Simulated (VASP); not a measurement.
A convergence study with VASP on CuAu (L1_0): one setting is varied, all else stays as given below, so the limit is that of these other settings.

```xyz
2
Lattice="2.8000 0.0000 0.0000 0.0000 2.8000 0.0000 0.0000 0.0000 3.6700" Properties=species:S:1:pos:R:3 pbc="T T T"
Cu     0.0000     0.0000     0.0000
Au     1.4000     1.4000     1.8350
```

Method: PBE GGA, VASP's PBE PAW potentials (set 64) (plane waves; VASP). The tightest run used: 550 eV cut-off, 23×23×17 Γ-centred mesh, tetrahedra with Blöchl corrections, potentials Cu Au.

```tsv
setting	E (eV/atom)	pressure (GPa)	irreducible k-points
3×3×2 mesh	-3.6341	6.84	6
4×4×3 mesh	-3.4849	7.28	12
5×5×4 mesh	-3.5504	6.56	18
6×6×4 mesh	-3.5285	6.18	30
7×7×5 mesh	-3.5312	6.72	30
8×8×6 mesh	-3.5226	6.34	60
9×9×7 mesh	-3.5242	6.59	60
```

**Question.** These are the cheaper rows. Estimate the results at 23×23×17 mesh, and how far the last row shown lies from them.

**Answer.** 
| quantity | tightest run | last row shown is off by |
|---|---|---|
| E (eV/atom) | -3.5188 | -0.0054 |
| pressure (GPa) | 6.68 | -0.08 |

The compound is CuAu in the L1_0 structure. The cell was not relaxed at this level.
